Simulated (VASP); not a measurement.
All values below come from PBE GGA with spin-orbit coupling, VASP's PBE PAW potentials (set 64) (plane waves; VASP 6.6.1).

A VASP calculation is set up with these files.

**INCAR**
```
SYSTEM = CsI
PREC = Accurate; ENCUT = 300; LREAL = .FALSE.
LASPH = .TRUE.
EDIFF = 1E-6; NELM = 100; ALGO = Normal
LMAXMIX = 4
ISMEAR = -1; SIGMA = 0.05
GGA = PE; GGA_COMPAT = .FALSE.
MAGMOM = 6*0.0; LSORBIT = .TRUE.; LNONCOLLINEAR = .TRUE.
ISIF = 2
LWAVE = .FALSE.; LCHARG = .FALSE.; LORBIT = 11
```

**KPOINTS**
```
Automatic mesh
0
Gamma
5 5 5
0 0 0
```

### POSCAR
```
CsI
1.0
  4.6652100000   0.0000000000   0.0000000000
  0.0000000000   4.6652100000   0.0000000000
  0.0000000000   0.0000000000   4.6652100000
Cs I
1 1
Cartesian
 -0.0101141753  -0.0171353163  -0.0013902326
  2.3427191753   2.3497403163   2.3339952326
```

POTCAR, in this order: Cs_sv I (PBE.64 set). Program: vasp_ncl.

Output of the run:

**OSZICAR**
```
       N       E                     dE             d eps       ncg     rms          rms(c)
DAV:   1     0.812137655176E+02    0.81214E+02   -0.44506E+03  6000   0.707E+02
DAV:   2     0.132959110258E+01   -0.79884E+02   -0.76548E+02  8480   0.153E+02
DAV:   3    -0.577425458778E+01   -0.71038E+01   -0.70882E+01  7848   0.520E+01
DAV:   4    -0.588612149762E+01   -0.11187E+00   -0.11185E+00  7864   0.800E+00
DAV:   5    -0.588706083352E+01   -0.93934E-03   -0.93929E-03  7800   0.658E-01    0.336E+00
DAV:   6    -0.575412078769E+01    0.13294E+00   -0.17531E-01  6792   0.194E+00    0.222E+00
DAV:   7    -0.572723708767E+01    0.26884E-01   -0.93696E-02  7248   0.142E+00    0.154E+00
DAV:   8    -0.572858080161E+01   -0.13437E-02   -0.19688E-02  8120   0.727E-01    0.486E-01
DAV:   9    -0.573012717839E+01   -0.15464E-02   -0.43408E-03  6472   0.409E-01    0.993E-02
DAV:  10    -0.573029492414E+01   -0.16775E-03   -0.26831E-04  7728   0.102E-01    0.497E-02
DAV:  11    -0.573041511051E+01   -0.12019E-03   -0.14429E-04  6328   0.922E-02    0.297E-02
DAV:  12    -0.573041528278E+01   -0.17227E-06   -0.46326E-06  7864   0.118E-02
   1 F= -.57304153E+01 E0= -.57304153E+01  d E =-.832381E-10  mag=     0.0000    -0.0000    -0.0000
```

OUTCAR:
```
------------------------ aborting loop because EDIFF is reached ----------------------------------------
  FORCE on cell =-STRESS in cart. coord.  units (eV):
  Direction    XX          YY          ZZ          XY          YZ          ZX
  --------------------------------------------------------------------------------------
  Total        0.0044691      0.0042865      0.0045710      0.0023242      0.0003173      0.0001910
  in kB        0.0705200      0.0676393      0.0721284      0.0366744      0.0050073      0.0030131
  external PRESSURE =       0.0700959 kB  Pullay stress =       0.0000000 kB
  volume of cell :      101.53
      direct lattice vectors                 reciprocal lattice vectors
     4.665210000  0.000000000  0.000000000     0.214352623  0.000000000  0.000000000
     0.000000000  4.665210000  0.000000000     0.000000000  0.214352623  0.000000000
     0.000000000  0.000000000  4.665210000     0.000000000  0.000000000  0.214352623
 POSITION                                       TOTAL-FORCE (eV/Angst)
 -----------------------------------------------------------------------------------
      4.65510      4.64807      4.66382         0.010604      0.017949      0.001464
      2.34272      2.34974      2.33400        -0.010604     -0.017949     -0.001464
 -----------------------------------------------------------------------------------
    total drift:                                0.000039     -0.000018      0.000009
  FREE ENERGIE OF THE ION-ELECTRON SYSTEM (eV)
  ---------------------------------------------------
  free  energy   TOTEN  =        -5.7304152828 eV

  energy  without entropy=       -5.7304152827  energy(sigma->0) =       -5.73041528

 total charge

# of ion       s       p       d       tot
------------------------------------------
    1        1.846   4.710   0.025   6.581
    2        1.495   2.830   0.002   4.327
--------------------------------------------------
tot          3.341   7.540   0.026  10.908

 magnetization (x)

# of ion       s       p       d       tot
------------------------------------------
    1       -0.000  -0.000   0.000  -0.000
    2       -0.000  -0.000   0.000  -0.000
--------------------------------------------------
tot         -0.000  -0.000   0.000  -0.000

 magnetization (y)

# of ion       s       p       d       tot
------------------------------------------
    1        0.000  -0.000  -0.000   0.000
    2        0.000   0.000  -0.000   0.000
--------------------------------------------------
tot          0.000   0.000  -0.000   0.000

 magnetization (z)

# of ion       s       p       d       tot
------------------------------------------
    1       -0.000  -0.000   0.000  -0.000
    2        0.000   0.000   0.000   0.000
--------------------------------------------------
tot         -0.000  -0.000   0.000  -0.000

 Ion:    1  E_soc:     -0.3261413

 Ion:    2  E_soc:     -0.2528099
```
(Selected blocks of OUTCAR.)

At this cut-off the stress carries a Pulay error, which pulls relaxed volumes low.

The structure comes from a computed database's CsI entry; how it stands against other phases isn't given here. The cell was not relaxed at this level, atoms are displaced from their ideal sites. The run is one of a series of settings (GGA_COMPAT = .FALSE., LNONCOLLINEAR = .TRUE., LSORBIT = .TRUE., MAGMOM = 0.0 0.0 0.0 0.0 0.0 0.0, program vasp_ncl against the base run), some of them coarse on purpose.
